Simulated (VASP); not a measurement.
Computed with PBE GGA + U (Dudarev), VASP's PBE PAW potentials (set 64) (plane waves; VASP).

The input files of a VASP run:

INCAR:
```
SYSTEM = MnO
PREC = Accurate; ENCUT = 520; LREAL = .False.
LASPH = .True.
EDIFF = 1E-6; NELM = 100; ALGO = Normal
LMAXMIX = 4
ISMEAR = 0; SIGMA = 0.05
GGA = PE
MAGMOM = 4.6 -4.6 0.0 0.0
ISPIN = 2
LDAUL = 2 -1
LDAUU = 3.9 0
LDAUJ = 0 0
LDAU = .True.; LDAUTYPE = 2; LDAUPRINT = 1
ISIF = 2
LWAVE = .False.; LCHARG = .False.; LORBIT = 11
```

File POSCAR:
```
MnO
1
    4.5164681326     2.2582971584     2.2582971584
    2.2582971584     4.5164681326     2.2582971584
    2.2582971584     2.2582971584     4.5164681326
Mn O
2 2
Direct
  0.0000000000   0.0000000000   0.0000000000
  0.5000000000   0.5000000000   0.5000000000
  0.2500000000   0.2500000000   0.2500000000
  0.7500000000   0.7500000000   0.7500000000
```

KPOINTS:
```
Automatic mesh
0
Gamma
8 8 8
0 0 0
```

POTCAR, in this order: Mn_pv O (PBE.64 set). Program: vasp_std.

What VASP printed:

**OUTCAR**
```
 ion  position               nearest neighbor table
   1  0.000  0.000  0.000-   4 2.26   4 2.26   4 2.26   3 2.26   3 2.26   3 2.26
   2  0.500  0.500  0.500-   3 2.26   3 2.26   3 2.26   4 2.26   4 2.26   4 2.26
   3  0.250  0.250  0.250-   1 2.26   1 2.26   1 2.26   2 2.26   2 2.26   2 2.26
   4  0.750  0.750  0.750-   2 2.26   2 2.26   2 2.26   1 2.26   1 2.26   1 2.26
  LATTYP: Found a trigonal (rhomboedric) cell.
 ALAT       =     5.5315726972
 COS(alpha) =     0.8333457502
 Subroutine PRICEL returns following result:
  LATTYP: Found a trigonal (rhomboedric) cell.
 ALAT       =     3.1936252442
 COS(alpha) =     0.5000279385
 Subroutine GETGRP returns: Found 12 space group operations
The static configuration has the point symmetry D_3d.
The dynamic configuration has the point symmetry D_3d.
The overall configuration has the point symmetry D_3d.
 Subroutine INISYM returns: Found 12 space group operations
 Subroutine IBZKPT returns following result:
 Found     65 irreducible k-points:

 Following reciprocal coordinates:
            Coordinates               Weight
  0.000000  0.000000  0.000000      1.000000
  0.125000  0.000000  0.000000      6.000000
  0.250000  0.000000  0.000000      6.000000
  0.375000 -0.000000 -0.000000      6.000000
  0.500000  0.000000  0.000000      3.000000
  0.125000  0.125000  0.000000      6.000000
  0.250000  0.125000  0.000000     12.000000
  0.375000  0.125000 -0.000000     12.000000
  0.500000  0.125000  0.000000     12.000000
 -0.375000  0.125000 -0.000000     12.000000
 -0.250000  0.125000  0.000000     12.000000
 -0.125000  0.125000  0.000000      6.000000
  0.250000  0.250000  0.000000      6.000000
  0.375000  0.250000  0.000000     12.000000
  0.500000  0.250000  0.000000     12.000000
 -0.375000  0.250000  0.000000     12.000000
 -0.250000  0.250000  0.000000      6.000000
  0.375000  0.375000  0.000000      6.000000
  0.500000  0.375000  0.000000     12.000000
 -0.375000  0.375000  0.000000      6.000000
  0.500000  0.500000  0.000000      3.000000
  0.125000  0.125000  0.125000      2.000000
  0.250000  0.125000  0.125000      6.000000
  0.375000  0.125000  0.125000      6.000000
  0.500000  0.125000  0.125000      6.000000
 -0.375000  0.125000  0.125000      6.000000
 -0.250000  0.125000  0.125000      6.000000
 -0.125000  0.125000  0.125000      6.000000
  0.250000  0.250000  0.125000      6.000000
  0.375000  0.250000  0.125000     12.000000
  0.500000  0.250000  0.125000     12.000000
 -0.375000  0.250000  0.125000     12.000000
 -0.250000  0.250000  0.125000     12.000000
 -0.125000  0.250000  0.125000     12.000000
  0.375000  0.375000  0.125000      6.000000
  0.500000  0.375000  0.125000     12.000000
 -0.375000  0.375000  0.125000     12.000000
 -0.250000  0.375000  0.125000     12.000000
 -0.125000  0.375000  0.125000     12.000000
  0.500000  0.500000  0.125000      6.000000
   k-points           NKPTS =     65   k-points in BZ     NKDIM =     65   number of bands    NBANDS=     23
   number of dos      NEDOS =    301   number of ions     NIONS =      4
   total plane-waves  NPLWV =  74088
   dimension x,y,z NGX =    42 NGY =   42 NGZ =   42
   dimension x,y,z NGXF=    84 NGYF=   84 NGZF=   84
   ions per type =               2   2
   PREC   = accura    normal or accurate (medium, high low for compatibility)
   ISTART =      0    job   : 0-new  1-cont  2-samecut
   ICHARG =      2    charge: 1-file 2-atom 10-const
   ISPIN  =      2    spin polarized calculation?
   LNONCOLLINEAR =      F non collinear calculations
   LSORBIT =      F    spin-orbit coupling
   INIWAV =      1    electr: 0-lowe 1-rand  2-diag
...
```

OSZICAR:
```
       N       E                     dE             d eps       ncg     rms          rms(c)
DAV:   1     0.457101518510E+03    0.45710E+03   -0.22525E+04  6076   0.201E+03
DAV:   2     0.192099125198E+02   -0.43789E+03   -0.43049E+03  6106   0.555E+02
DAV:   3    -0.316564000061E+02   -0.50866E+02   -0.49745E+02  8521   0.174E+02
DAV:   4    -0.329761965162E+02   -0.13198E+01   -0.13132E+01  6723   0.295E+01
DAV:   5    -0.329969001259E+02   -0.20704E-01   -0.20696E-01  7305   0.416E+00    0.188E+01
DAV:   6    -0.301548788448E+02    0.28420E+01   -0.41926E+01  7688   0.570E+01    0.168E+01
DAV:   7    -0.310595500133E+02   -0.90467E+00   -0.34568E+00  6743   0.233E+01    0.101E+01
DAV:   8    -0.308720890306E+02    0.18746E+00   -0.18255E+00  7226   0.967E+00    0.687E+00
DAV:   9    -0.311038790382E+02   -0.23179E+00   -0.15882E-01  7170   0.411E+00    0.142E+00
DAV:  10    -0.310948455515E+02    0.90335E-02   -0.29507E-02  7662   0.187E+00    0.721E-01
DAV:  11    -0.310943789288E+02    0.46662E-03   -0.18545E-02  7131   0.106E+00    0.388E-01
DAV:  12    -0.310937783045E+02    0.60062E-03   -0.88737E-03  6967   0.582E-01    0.111E-01
DAV:  13    -0.310938285093E+02   -0.50205E-04   -0.39175E-04  8300   0.273E-01    0.743E-02
DAV:  14    -0.310937854568E+02    0.43053E-04   -0.17366E-04  7101   0.119E-01    0.339E-02
DAV:  15    -0.310938062339E+02   -0.20777E-04   -0.45944E-05  7261   0.653E-02    0.718E-03
DAV:  16    -0.310938069660E+02   -0.73209E-06   -0.40360E-06  5822   0.227E-02
   1 F= -.31093807E+02 E0= -.31093807E+02  d E =-.150571E-24  mag=    -0.0000
```

### OUTCAR
```
------------------------ aborting loop because EDIFF is reached ----------------------------------------
  FORCE on cell =-STRESS in cart. coord.  units (eV):
  Direction    XX          YY          ZZ          XY          YZ          ZX
  --------------------------------------------------------------------------------------
  Total       -0.5760861     -0.5760861     -0.5760861     -0.2640804     -0.2640804     -0.2640804
  in kB      -20.0377661    -20.0377661    -20.0377661     -9.1853990     -9.1853990     -9.1853990
  external PRESSURE =     -20.0377661 kB  Pullay stress =       0.0000000 kB
  volume of cell :       46.06
      direct lattice vectors                 reciprocal lattice vectors
     4.516468133  2.258297158  2.258297158     0.332125652 -0.110710613 -0.110710613
     2.258297158  4.516468133  2.258297158    -0.110710613  0.332125652 -0.110710613
     2.258297158  2.258297158  4.516468133    -0.110710613 -0.110710613  0.332125652
 POSITION                                       TOTAL-FORCE (eV/Angst)
 -----------------------------------------------------------------------------------
      0.00000      0.00000      0.00000        -0.000000     -0.000000     -0.000000
      4.51653      4.51653      4.51653         0.000000     -0.000000     -0.000000
      2.25827      2.25827      2.25827         0.000000     -0.000000      0.000000
      6.77480      6.77480      6.77480        -0.000000      0.000000      0.000000
 -----------------------------------------------------------------------------------
    total drift:                                0.000000     -0.000000     -0.000000
  FREE ENERGIE OF THE ION-ELECTRON SYSTEM (eV)
  ---------------------------------------------------
  free  energy   TOTEN  =       -31.0938069660 eV

  energy  without entropy=      -31.0938069660  energy(sigma->0) =      -31.09380697

 total charge

# of ion       s       p       d       tot
------------------------------------------
    1        0.197   6.166   4.942  11.305
    2        0.197   6.166   4.942  11.305
    3        1.555   3.428   0.000   4.984
    4        1.555   3.428   0.000   4.984
--------------------------------------------------
tot          3.505  19.189   9.883  32.577

 magnetization (x)

# of ion       s       p       d       tot
------------------------------------------
    1        0.021   0.020   4.541   4.581
    2       -0.021  -0.020  -4.541  -4.581
    3        0.000   0.000   0.000   0.000
    4        0.000   0.000   0.000   0.000
--------------------------------------------------
tot          0.000   0.000   0.000   0.000
```
(Selected blocks of OUTCAR.)

The compound is MnO in the rock salt, AFM-II order structure. The cell comes from an earlier relaxation, which changed the volume by +5 %. It is not at equilibrium for the antiferromagnetic state run here: a pressure of -20 kB and shear stresses of -9 kB remain, and the cell was held fixed.
